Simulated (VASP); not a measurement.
# TiSnS4 (F-43m) in VASP: a series of runs

One crystal, TiSnS4, is run at these levels: PBE; tasks: relaxation of cell and atoms.

Program: VASP 6.6.1. These are calculated values, not measurements. Logs are shortened: lines on timing, memory, paths and dates and some standing lists are left out, and cuts for length are marked.

### 1 The crystal as given

It takes space group F-43m (No. 216, cubic). Conventional cell: a = 7.919 Å, b = 7.919 Å, c = 7.919 Å, α = 90.00°, β = 90.00°, γ = 90.00°. Around Ti (site symmetry -43m) lie 12 S at 3.29 Å and 4 Sn at 3.43 Å. Sn (site symmetry -43m) is surrounded by 12 S at 3.28 Å and 4 Ti at 3.43 Å. S (site symmetry 3m) has 6 S at 2.77 to 2.83 Å as nearest neighbours.

The cell was built by a generator and needn't be a form met in nature.

### 2 Relaxation of cell and atoms, PBE

Input file INCAR:

```
SYSTEM = TiSnS4
PREC = Normal ; ENCUT = 520
EDIFF = 1E-4 ; ISMEAR = 0
SIGMA = 0.15 ; LREAL = .False.
LASPH = .True. ; NELM = 60
ALGO = Fast ; ISIF = 3
LWAVE = .False. ; LCHARG = .False.
GGA = PE ; IBRION = 2
NSW = 24 ; EDIFFG = -0.08
```

Input file KPOINTS:

```
Automatic mesh
0
Gamma
  3 3 3
  0 0 0
```

Input file POSCAR:

```
TiSnS4
1.0
    0.0000000000      3.9595826000      3.9595826000
    3.9595826000      0.0000000000      3.9595826000
    3.9595826000      3.9595826000      0.0000000000
Ti Sn S
1 1 4
Direct
    0.2500000000      0.2500000000      0.2500000000
    0.5000000000      0.5000000000      0.5000000000
    0.8738682300      0.8738682300      0.8738682300
    0.8738682300      0.8738682300      0.3783953200
    0.8738682300      0.3783953200      0.8738682300
    0.3783953200      0.8738682300      0.8738682300
```

Potentials or basis: VASP PAW PBE potentials, release 64 (Ti_sv, Sn_d, S).

Started as:

```sh
> cat potpaw_PBE.64/Ti_sv/POTCAR potpaw_PBE.64/Sn_d/POTCAR potpaw_PBE.64/S/POTCAR > POTCAR
> mpirun -np 1 vasp_std > vasp.out
```

OUTCAR:

```text
SYSTEM = TiSnS4
   PREC = Normal
   ENCUT = 520
   EDIFF = 1E-4
   ISMEAR = 0
   LREAL = .False.
   LASPH = .True.
   NELM = 60
   ISIF = 3
   GGA = PE
   IBRION = 2
   NSW = 24
   EDIFFG = -0.08

 ion  position               nearest neighbor table
   1  0.250  0.250  0.250-
   2  0.500  0.500  0.500-
   3  0.874  0.874  0.874-   4 2.77   5 2.77   6 2.77
   4  0.874  0.874  0.378-   3 2.77   5 2.77   6 2.77
   5  0.874  0.378  0.874-   3 2.77   4 2.77   6 2.77
   6  0.378  0.874  0.874-   3 2.77   4 2.77   5 2.77

  LATTYP: Found a face centered cubic cell.
 ALAT       =     7.9191652000

  Lattice vectors:

 A1 = (   0.0000000000,   3.9595826000,   3.9595826000)
 A2 = (   3.9595826000,   0.0000000000,   3.9595826000)
 A3 = (   3.9595826000,   3.9595826000,   0.0000000000)

Analysis of symmetry for initial positions (statically):
=====================================================================
 Subroutine PRICEL returns:
 Original cell was already a primitive cell.

 Routine SETGRP: Setting up the symmetry group for a
 face centered cubic supercell.

 Subroutine GETGRP returns: Found 24 space group operations
 (whereof 24 operations were pure point group operations)
 out of a pool of 48 trial point group operations.

The static configuration has the point symmetry T_d .

Analysis of symmetry for dynamics (positions and initial velocities):
=====================================================================
 Subroutine PRICEL returns:
 Original cell was already a primitive cell.

 Routine SETGRP: Setting up the symmetry group for a
 face centered cubic supercell.

 Subroutine GETGRP returns: Found 24 space group operations
 (whereof 24 operations were pure point group operations)
 out of a pool of 48 trial point group operations.

The dynamic configuration has the point symmetry T_d .

 Subroutine INISYM returns: Found 24 space group operations
 (whereof 24 operations are pure point group operations),
 and found     1 'primitive' translations

----------------------------------------------------------------------------------------

                                     Primitive cell

  volume of cell :     124.1590

  direct lattice vectors                    reciprocal lattice vectors
     0.000000000  3.959582600  3.959582600    -0.126275936  0.126275936  0.126275936
     3.959582600  0.000000000  3.959582600     0.126275936 -0.126275936  0.126275936
     3.959582600  3.959582600  0.000000000     0.126275936  0.126275936 -0.126275936

  length of vectors
     5.599695414  5.599695414  5.599695414     0.218716337  0.218716337  0.218716337

  position of ions in fractional coordinates (direct lattice)
     0.250000000  0.250000000  0.250000000
     0.500000000  0.500000000  0.500000000
     0.873868230  0.873868230  0.873868230
     0.873868230  0.873868230  0.378395320
     0.873868230  0.378395320  0.873868230
     0.378395320  0.873868230  0.873868230

  ion indices of the primitive-cell ions
   primitive index   ion index
                 1           1
                 2           2
                 3           3
                 4           4
                 5           5
                 6           6

----------------------------------------------------------------------------------------

 KPOINTS: Automatic mesh

Automatic generation of k-mesh.
 Grid dimensions read from file:
 generate k-points for:    3    3    3

 Generating k-lattice:

  Cartesian coordinates                     Fractional coordinates (reciprocal lattice)
    -0.042091979  0.042091979  0.042091979     0.333333333  0.000000000  0.000000000
     0.042091979 -0.042091979  0.042091979     0.000000000  0.333333333  0.000000000
     0.042091979  0.042091979 -0.042091979     0.000000000  0.000000000  0.333333333

  Length of vectors
     0.072905446  0.072905446  0.072905446

  Shift w.r.t. Gamma in fractional coordinates (k-lattice)
     0.000000000  0.000000000  0.000000000

 Subroutine IBZKPT returns following result:
 ===========================================

 Found      4 irreducible k-points:

 Following reciprocal coordinates:
            Coordinates               Weight
  0.000000  0.000000  0.000000      1.000000
  0.333333  0.000000  0.000000      8.000000
  0.333333  0.333333  0.000000      6.000000
 -0.333333  0.333333  0.000000     12.000000
   k-points           NKPTS =      4   k-points in BZ     NKDIM =      4   number of bands    NBANDS=     30
   number of dos      NEDOS =    301   number of ions     NIONS =      6
   total plane-waves  NPLWV =  32768
   dimension x,y,z NGX =    32 NGY =   32 NGZ =   32
   dimension x,y,z NGXF=    64 NGYF=   64 NGZF=   64
   ions per type =               1   1   4
   NGX,Y,Z   is equivalent  to a cutoff of   9.50,  9.50,  9.50 a.u.
   NGXF,Y,Z  is equivalent  to a cutoff of  19.00, 19.00, 19.00 a.u.
 SYSTEM =  TiSnS4
   PREC   = normal    normal or accurate (medium, high low for compatibility)
   ISTART =      0    job   : 0-new  1-cont  2-samecut
   ICHARG =      2    charge: 1-file 2-atom 10-const
   ISPIN  =      1    spin polarized calculation?
   LNONCOLLINEAR =      F non collinear calculations
   LSORBIT =      F    spin-orbit coupling
   LASPH  =      T    aspherical Exc in radial PAW
   ENCUT  =  520.0 eV  38.22 Ry    6.18 a.u.  10.41 10.41 10.41*2*pi/ulx,y,z
   NELM   =     60;   NELMIN=  2; NELMDL= -5     # of ELM steps
   EDIFF  = 0.1E-03   stopping-criterion for ELM
   LREAL  =      F    real-space projection
   EDIFFG = -.8E-01   stopping-criterion for IOM
   NSW    =     24    number of steps for IOM
   IBRION =      2    ionic relax: 0-MD 1-quasi-New 2-CG
   NFREE  =      1    steps in history (QN), initial steepest desc. (CG)
   ISIF   =      3    stress and relaxation
   ISYM   =      2    0-nonsym 1-usesym 2-fastsym
   POTIM  = 0.5000    time-step for ionic-motion
   TEBEG  =    0.0;   TEEND  =   0.0 temperature during run
   PSTRESS=    0.0 pullay stress
   NELECT =      50.0000    total number of electrons
   NUPDOWN=      -1.0000    fix difference up-down
   EMIN   =  10.00;   EMAX   =-10.00  energy-range for DOS
   EFERMI =   0.00;   METHOD = LEGACY
   ISMEAR =     0;   SIGMA  =   0.15  broadening in eV -4-tet -1-fermi 0-gaus
   EFERMI_NEDOS =   21; number of points for ismear=-14 and -15
   IALGO  =     68    algorithm
   IMIX   =      4    mixing-type and parameters
     AMIX     =   0.40;   BMIX     =  1.00
     AMIX_MAG =   1.60;   BMIX_MAG =  1.00
  volume/ion in A,a.u.               =      20.69       139.64
  Fermi-wavevector in a.u.,A,eV,Ry     =   1.208942  2.284569 19.885466  1.461540
  Thomas-Fermi vector in A             =   2.344534
   LORBIT       =      0    0 simple, 1 ext, 2 COOP (PROOUT), +10 PAW based schemes
   GGA     = PE    functional components
   LHFCALC =     F    Hartree Fock is set to
   AEXX    =    0.0000 exact exchange contribution
   IVDW    =     0    specifies the selected vdW correction
   LEPSILON=     F    determine dielectric tensor
   LRPA    =     F    only Hartree local field effects (RPA)
 conjugate gradient relaxation of ions
 non-spin polarized calculation
 RMM-DIIS sequential band-by-band and
 Gauss-broadening in eV      SIGMA  =   0.15
  energy-cutoff  :      520.00
  volume of cell :      124.16
 maximum number of plane-waves:      3383
   NGX = 21   NGY = 21   NGZ = 21

--------------------------------------- Ionic step        1  -------------------------------------------

 number of electron      50.0000017 magnetization

 Free energy of the ion-electron system (eV)
  ---------------------------------------------------
  ext. energy  EPLUGINS =         0.00000000
  ---------------------------------------------------
  free energy    TOTEN  =       -24.13467709 eV

  energy without entropy =      -24.03701123  energy(sigma->0) =      -24.08584416

------------------------ aborting loop because EDIFF is reached ----------------------------------------

  FORCE on cell =-STRESS in cart. coord.  units (eV):
  Direction    XX          YY          ZZ          XY          YZ          ZX
  --------------------------------------------------------------------------------------
  -------------------------------------------------------------------------------------
  Total       -5.7394584     -5.7394584     -5.7394584     -0.0000000     -0.0000000      0.0000000
  in kB      -74.0633379    -74.0633379    -74.0633379     -0.0000000     -0.0000000      0.0000000
  external PRESSURE =     -74.0633379 kB  Pullay stress =       0.0000000 kB
[... 145 lines left out ...]
  energy  without entropy=      -24.4943976954  energy(sigma->0) =      -24.53266890

--------------------------------------- Ionic step        5  -------------------------------------------

 number of electron      50.0000002 magnetization

 Free energy of the ion-electron system (eV)
  ---------------------------------------------------
  ext. energy  EPLUGINS =         0.00000000
  ---------------------------------------------------
  free energy    TOTEN  =       -24.57436954 eV

  energy without entropy =      -24.50185694  energy(sigma->0) =      -24.53811324

 E-fermi :   8.2058     XC(G=0): -10.9564

 val. band max:        8.2041255567   @ k =   0.3333   0.3333   0.0000
 cond. band min:       8.4154985952   @ k =   0.3333   0.3333   0.0000
 fundamental gap:      0.2113730385
 Fermi energy:         8.2058332224

 k-point     1 :       0.0000    0.0000    0.0000
  band No.  band energies     occupation
      1     -49.7960      2.00000
      2     -26.0385      2.00000
      3     -26.0384      2.00000
      4     -26.0384      2.00000
      5     -13.4033      2.00000
      6     -13.4033      2.00000
[... 154 lines left out ...]
  FREE ENERGIE OF THE ION-ELECTRON SYSTEM (eV)
  ---------------------------------------------------
  free  energy   TOTEN  =       -24.5743695402 eV

  energy  without entropy=      -24.5018569367  energy(sigma->0) =      -24.53811324

 reached required accuracy - stopping structural energy minimisation
```

Wall time 56 s (1 thread of Intel Xeon Platinum 8488C (Sapphire Rapids), shared host); peak memory 0.18 GiB.

What came out:

```yaml
Free_energy: -24.5744 eV
Relaxed_volume: 18.03 Å³/atom
Relaxed_cell: a = 5.348 Å, b = 5.348 Å, c = 5.348 Å, α = 60.00°, β = 60.00°, γ = 60.00°
Space_group_after_relaxing_to_0.05_Å: F-43m (No. 216)
Energy_gained_by_relaxing: 73.3 meV/atom
Ionic_steps: 5
Pressure_after_relaxing: -0.2 GPa
Largest_force_after_relaxing: 0.036 eV/Å
Band_gap_on_the_k_mesh: none (metal or under the smearing width)
```

Forces in eV/Å, atoms in the order of the input:
```
Ti   0.000  0.000  0.000
Sn   0.000  0.000  0.000
S   -0.021 -0.021 -0.021
S    0.021  0.021 -0.021
S    0.021 -0.021  0.021
S   -0.021  0.021  0.021
```

Step by step:
```csv
step,energy change (eV),largest force (eV/Å),pressure (GPa),volume (Å³)
1,0.0000,0.1825,-7.41,124.16
2,-0.4305,0.1816,0.42,107.75
3,-0.4306,0.1925,-0.11,108.22
4,-0.4363,0.1228,-0.17,108.21
5,-0.4397,0.0364,-0.19,108.19
```

Final structure:
```yaml
crystal:
  lattice:
    - [0.00000, 3.78194, 3.78194]
    - [3.78194, 0.00000, 3.78194]
    - [3.78194, 3.78194, 0.00000]
  atoms:
    - { symbol: Ti, position: [0.25000, 0.25000, 0.25000] }
    - { symbol: Sn, position: [0.50000, 0.50000, 0.50000] }
    - { symbol: S, position: [0.87642, 0.87642, 0.87642] }
    - { symbol: S, position: [0.87642, 0.87642, 0.37074] }
    - { symbol: S, position: [0.87642, 0.37074, 0.87642] }
    - { symbol: S, position: [0.37074, 0.87642, 0.87642] }
```

Caveat: the k mesh is coarse (spacing up to 0.46 Å⁻¹), so the values aren't converged; the relaxation stopped at a loose force limit of 0.08 eV/Å, so its end isn't a converged minimum.

### 3 Relaxation of cell and atoms, PBE

This run uses another cell than the first one, of 21.45 Å³/atom, 1.036 times its volume.

INCAR is that of step 2.

KPOINTS is that of step 2.

Input file POSCAR:

```
TiSnS4
1.0
    0.0000000000      4.0070898700      4.0070898700
    4.0070898700      0.0000000000      4.0070898700
    4.0070898700      4.0070898700      0.0000000000
Ti Sn S
1 1 4
Direct
    0.0000000000      0.0000000000      0.0000000000
    0.2500000000      0.2500000000      0.2500000000
    0.6255012800      0.6255012800      0.1234961700
    0.6255012800      0.1234961700      0.6255012800
    0.1234961700      0.6255012800      0.6255012800
    0.6255012800      0.6255012800      0.6255012800
```

Potentials or basis: VASP PAW PBE potentials, release 64 (Ti_sv, Sn_d, S).

Started as:

```sh
> cat potpaw_PBE.64/Ti_sv/POTCAR potpaw_PBE.64/Sn_d/POTCAR potpaw_PBE.64/S/POTCAR > POTCAR
> mpirun -np 1 vasp_std > vasp.out
```

Wall time 43 s (1 thread of Intel Xeon Platinum 8488C (Sapphire Rapids), shared host); peak memory 0.19 GiB.

It converged, with:

```yaml
Free_energy: -24.5735 eV
Relaxed_volume: 18.09 Å³/atom
Relaxed_cell: a = 5.354 Å, b = 5.354 Å, c = 5.354 Å, α = 60.00°, β = 60.00°, γ = 60.00°
Space_group_after_relaxing_to_0.05_Å: F-43m (No. 216)
Energy_gained_by_relaxing: 108.8 meV/atom
Ionic_steps: 2
Pressure_after_relaxing: -0.3 GPa
Largest_force_after_relaxing: 0.056 eV/Å
Band_gap_on_the_k_mesh: none (metal or under the smearing width)
```

Forces on the atoms (eV/Å):
```
Ti   0.000  0.000  0.000
Sn   0.000  0.000  0.000
S   -0.032 -0.032  0.032
S   -0.032  0.032 -0.032
S    0.032 -0.032 -0.032
S    0.032  0.032  0.032
```

The path:
```csv
step,energy change (eV),largest force (eV/Å),pressure (GPa),volume (Å³)
1,0.0000,0.0770,-8.55,128.68
2,-0.6530,0.0558,-0.34,108.51
```

Final structure:
```
Ti Sn S
1.0
     0.00000    3.78572    3.78572
     3.78572    0.00000    3.78572
     3.78572    3.78572    0.00000
Ti Sn S
1 1 4
Direct
  0.00000 0.00000 0.00000
  0.25000 0.25000 0.25000
  0.62577 0.62577 0.12269
  0.62577 0.12269 0.62577
  0.12269 0.62577 0.62577
  0.62577 0.62577 0.62577
```

Levels at points of the mesh, in eV from the Fermi level:
| k point | band 21 | band 22 | band 23 | band 24 | band 25 | band 26 | band 27 | band 28 | band 29 | band 30 |
| --- | --- | --- | --- | --- | --- | --- | --- | --- | --- | --- |
| (0.00, 0.00, 0.00) | -0.62 | -0.62 | -0.62 | 0.99 | 0.99 | 0.99 | 1.47 | 2.40 | 2.41 | 2.42 |

Caveat: the k mesh is coarse (spacing up to 0.45 Å⁻¹), so the values aren't converged; the volume moved by over 15 % at a fixed basis, so the end points are rough; the relaxation stopped at a loose force limit of 0.08 eV/Å, so its end isn't a converged minimum.

### 4 Relaxation of cell and atoms, PBE

This run uses another cell than the first one, of 25.02 Å³/atom, 1.209 times its volume.

INCAR is that of step 3.

KPOINTS is that of step 3.

Input file POSCAR:

```
TiSnS4
1.0
    0.0000000000      4.2182555400      4.2182555400
    4.2182555400      0.0000000000      4.2182555400
    4.2182555400      4.2182555400      0.0000000000
Ti Sn S
1 1 4
Direct
    0.0000000000      0.0000000000      0.0000000000
    0.7500000000      0.7500000000      0.7500000000
    0.3749753200      0.3749753200      0.8750740300
    0.3749753200      0.3749753200      0.3749753200
    0.3749753200      0.8750740300      0.3749753200
    0.8750740300      0.3749753200      0.3749753200
```

Started as:

```sh
> cat potpaw_PBE.64/Ti_sv/POTCAR potpaw_PBE.64/Sn_d/POTCAR potpaw_PBE.64/S/POTCAR > POTCAR
> mpirun -np 1 vasp_std > vasp.out
```

Wall time 1.7 min (1 thread of Intel Xeon Platinum 8488C (Sapphire Rapids), shared host); peak memory 0.23 GiB.

It converged, with:

```
Free energy                            : -24.5765 eV
Relaxed volume                         : 18.01 Å³/atom
Relaxed cell                           : a = 5.347 Å, b = 5.347 Å, c = 5.347 Å, α = 60.00°, β = 60.00°, γ = 60.00°
Space group after relaxing (to 0.05 Å) : F-43m (No. 216)
Energy gained by relaxing              : 340.8 meV/atom
Ionic steps                            : 5
Pressure after relaxing                : 0.1 GPa
Largest force after relaxing           : 0.053 eV/Å
Band gap on the k mesh                 : none (metal or under the smearing width)
```

Forces on the atoms (eV/Å):
```
Ti   0.000  0.000  0.000
Sn   0.000  0.000  0.000
S    0.030  0.030 -0.030
S   -0.030 -0.030 -0.030
S    0.030 -0.030  0.030
S   -0.030  0.030  0.030
```

The path:
```csv
step,energy change (eV),largest force (eV/Å),pressure (GPa),volume (Å³)
1,0.0000,0.0852,-11.59,150.12
2,-1.9715,0.0978,-3.59,114.13
3,-2.0429,0.0971,-0.03,108.27
4,-2.0429,0.0966,0.31,107.52
5,-2.0449,0.0528,0.08,108.08
```

Final structure:
```xyz
6
Lattice="0.0000 3.7807 3.7807 3.7807 0.0000 3.7807 3.7807 3.7807 0.0000" Properties=species:S:1:pos:R:3 pbc="T T T"
Ti    0.0000    0.0000    0.0000
Sn    5.6710    5.6710    5.6710
S     4.7314    4.7314    2.8299
S     2.8299    2.8299    2.8299
S     4.7314    2.8299    4.7314
S     2.8299    4.7314    4.7314
```

Levels at points of the mesh, in eV from the Fermi level:
| k point | band 22 | band 23 | band 24 | band 25 | band 26 | band 27 | band 28 | band 29 |
| --- | --- | --- | --- | --- | --- | --- | --- | --- |
| (0.00, 0.00, 0.00) | -0.63 | -0.63 | 1.00 | 1.00 | 1.00 | 1.15 | 1.29 | 1.31 |

Caveat: the k mesh is coarse (spacing up to 0.43 Å⁻¹), so the values aren't converged; the volume moved by over 15 % at a fixed basis, so the end points are rough; the relaxation stopped at a loose force limit of 0.08 eV/Å, so its end isn't a converged minimum.

[end of part 1 of 2]
